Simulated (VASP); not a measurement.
Output of a VASP run:

### OUTCAR
```
 ion  position               nearest neighbor table
   1  0.000  0.000  0.000-   3 2.90   2 2.94   2 2.94   2 2.96   3 2.96   3 2.97
   2  0.333  0.667  0.242-   1 2.94   1 2.94   1 2.96
   3  0.678  0.345  0.758-   1 2.90   1 2.96   1 2.97
  LATTYP: Found a base centered orthorhombic cell.
 ALAT       =     4.1636080000
 B/A-ratio  =     1.7575890910
 C/A-ratio  =     1.6646915368
 Subroutine PRICEL returns:
 Original cell was already a primitive cell.
 Subroutine GETGRP returns: Found  1 space group operations
The static configuration has the point symmetry C_1 .
The dynamic configuration has the point symmetry C_1 .
 Subroutine INISYM returns: Found  1 space group operations
 Subroutine IBZKPT returns following result:
 Found     56 irreducible k-points:

 Following reciprocal coordinates:
            Coordinates               Weight
  0.000000  0.000000  0.000000      1.000000
  0.166667  0.000000  0.000000      2.000000
  0.000000  0.166667  0.000000      2.000000
  0.333333  0.000000  0.000000      2.000000
  0.000000  0.333333  0.000000      2.000000
  0.500000  0.000000  0.000000      1.000000
  0.000000  0.500000  0.000000      1.000000
  0.166667  0.166667  0.000000      2.000000
  0.333333  0.166667  0.000000      2.000000
  0.166667  0.333333  0.000000      2.000000
  0.500000  0.166667  0.000000      2.000000
  0.166667  0.500000  0.000000      2.000000
 -0.333333  0.166667  0.000000      2.000000
  0.166667 -0.333333  0.000000      2.000000
 -0.166667  0.166667  0.000000      2.000000
  0.333333  0.333333  0.000000      2.000000
  0.500000  0.333333  0.000000      2.000000
  0.333333  0.500000  0.000000      2.000000
 -0.333333  0.333333  0.000000      2.000000
  0.500000  0.500000  0.000000      1.000000
  0.000000  0.000000  0.333333      2.000000
  0.166667  0.000000  0.333333      2.000000
 -0.166667 -0.000000  0.333333      2.000000
  0.000000  0.166667 -0.333333      2.000000
 -0.000000 -0.166667 -0.333333      2.000000
  0.333333  0.000000  0.333333      2.000000
 -0.333333 -0.000000  0.333333      2.000000
  0.000000  0.333333 -0.333333      2.000000
 -0.000000 -0.333333 -0.333333      2.000000
  0.500000  0.000000  0.333333      2.000000
  0.000000  0.500000 -0.333333      2.000000
  0.166667  0.166667  0.333333      2.000000
 -0.166667 -0.166667  0.333333      2.000000
  0.333333  0.166667  0.333333      2.000000
 -0.333333 -0.166667  0.333333      2.000000
  0.166667  0.333333 -0.333333      2.000000
 -0.166667 -0.333333 -0.333333      2.000000
  0.500000  0.166667  0.333333      2.000000
  0.500000 -0.166667  0.333333      2.000000
  0.166667  0.500000 -0.333333      2.000000
   k-points           NKPTS =     56   k-points in BZ     NKDIM =     56   number of bands    NBANDS=     12
   number of dos      NEDOS =    301   number of ions     NIONS =      3
   total plane-waves  NPLWV =  37632
   dimension x,y,z NGX =    28 NGY =   28 NGZ =   48
   dimension x,y,z NGXF=    56 NGYF=   56 NGZF=   96
   ions per type =               1   2
   PREC   = accura    normal or accurate (medium, high low for compatibility)
   ISTART =      0    job   : 0-new  1-cont  2-samecut
   ICHARG =      2    charge: 1-file 2-atom 10-const
   ISPIN  =      1    spin polarized calculation?
   LNONCOLLINEAR =      F non collinear calculations
   LSORBIT =      F    spin-orbit coupling
   INIWAV =      1    electr: 0-lowe 1-rand  2-diag
   ENCUT  =  400.0 eV  29.40 Ry    5.42 a.u.   6.87  6.87 11.30*2*pi/ulx,y,z
   NELM   =    100;   NELMIN=  2; NELMDL= -5     # of ELM steps
   EDIFF  = 0.1E-05   stopping-criterion for ELM
   LREAL  =      F    real-space projection
   NLSPLINE    = F    spline interpolate recip. space projectors
   LMAXMIX     =    4 max onsite mixed and CHGCAR
   VOSKOWN=      0    Vosko Wilk Nusair interpolation
   EDIFFG = 0.1E-04   stopping-criterion for IOM
...
```

OSZICAR:
```
       N       E                     dE             d eps       ncg     rms          rms(c)
DAV:   1     0.720269040441E+02    0.72027E+02   -0.51003E+03  1344   0.843E+02
DAV:   2    -0.251461223614E+01   -0.74542E+02   -0.69094E+02  1952   0.140E+02
DAV:   3    -0.777606497541E+01   -0.52615E+01   -0.52436E+01  1688   0.448E+01
DAV:   4    -0.787142138075E+01   -0.95356E-01   -0.95332E-01  1824   0.762E+00
DAV:   5    -0.787271294304E+01   -0.12916E-02   -0.12915E-02  1712   0.867E-01    0.388E+00
DAV:   6    -0.773507965676E+01    0.13763E+00   -0.15967E-01  1464   0.220E+00    0.270E+00
DAV:   7    -0.770858390831E+01    0.26496E-01   -0.14481E-01  1520   0.214E+00    0.769E-01
DAV:   8    -0.770692610205E+01    0.16578E-02   -0.96967E-03  1520   0.608E-01    0.248E-01
DAV:   9    -0.770707987644E+01   -0.15377E-03   -0.10775E-03  1672   0.238E-01    0.953E-02
DAV:  10    -0.770706732242E+01    0.12554E-04   -0.30279E-05  1604   0.471E-02    0.457E-02
DAV:  11    -0.770707271897E+01   -0.53965E-05   -0.18074E-05  1576   0.317E-02    0.296E-02
DAV:  12    -0.770707350103E+01   -0.78206E-06   -0.10918E-06  1216   0.751E-03
   1 F= -.77070735E+01 E0= -.77070735E+01  d E =-.501632E-15
```

OUTCAR:
```
------------------------ aborting loop because EDIFF is reached ----------------------------------------
  FORCE on cell =-STRESS in cart. coord.  units (eV):
  Direction    XX          YY          ZZ          XY          YZ          ZX
  --------------------------------------------------------------------------------------
  Total        0.3055093      0.0063221      0.3645840      0.0037605      0.0117681      0.1238633
  in kB        4.6355837      0.0959272      5.5319417      0.0570589      0.1785612      1.8794152
  external PRESSURE =       3.4211509 kB  Pullay stress =       0.0000000 kB
  volume of cell :      105.59
      direct lattice vectors                 reciprocal lattice vectors
     2.081804000 -3.658956000  0.000000000     0.240176309 -0.136651001  0.000000000
     2.081804000  3.658956000  0.000000000     0.240176309  0.136651001  0.000000000
     0.000000000  0.000000000  6.931123000     0.000000000  0.000000000  0.144276764
 POSITION                                       TOTAL-FORCE (eV/Angst)
 -----------------------------------------------------------------------------------
      0.00000      0.00000      0.00000         0.054291      0.003963      0.005224
      2.08180      1.21965      1.67733         0.016324     -0.001225     -0.095646
      2.13026     -1.21965      5.25379        -0.070615     -0.002738      0.090422
 -----------------------------------------------------------------------------------
    total drift:                                0.000044      0.000081      0.000029
  FREE ENERGIE OF THE ION-ELECTRON SYSTEM (eV)
  ---------------------------------------------------
  free  energy   TOTEN  =        -7.7070735010 eV

  energy  without entropy=       -7.7070735010  energy(sigma->0) =       -7.70707350
```
(Selected blocks of OUTCAR.)

File POSCAR:
```
MgI2
1
    2.0818040000    -3.6589560000     0.0000000000
    2.0818040000     3.6589560000     0.0000000000
    0.0000000000     0.0000000000     6.9311230000
Mg I
1 2
Direct
  0.0000000000   0.0000000000   0.0000000000
  0.3333330000   0.6666670000   0.2420000000
  0.6783050000   0.3449710000   0.7580000000
```

Task: Write an INCAR and KPOINTS that could have produced this output.

Result: This is not unique; one that fits is the input of the run itself, PBE GGA, plane waves, VASP's PBE PAW potentials (set 64).

**INCAR**
```
PREC = Accurate
SYSTEM = MgI2
SIGMA = 0.05
LREAL = .False.
LASPH = .True.   # aspherical one-centre terms
ISMEAR = 0
ALGO = Normal   # blocked Davidson
ISIF = 2
LMAXMIX = 4
ENCUT = 400   # plane-wave cut-off (eV)
EDIFF = 1E-6   # SCF stop (eV)
GGA = PE
NELM = 100
LWAVE = .False.
LCHARG = .False.
```

**KPOINTS**
```
Automatic mesh
0
gamma
 6 6 3
```

POTCAR, in this order: Mg I (PBE.64 set). Program: vasp_std.

The compound is MgI2 in the 1T layered structure. The cell was not relaxed at this level, atoms are displaced from their ideal sites.
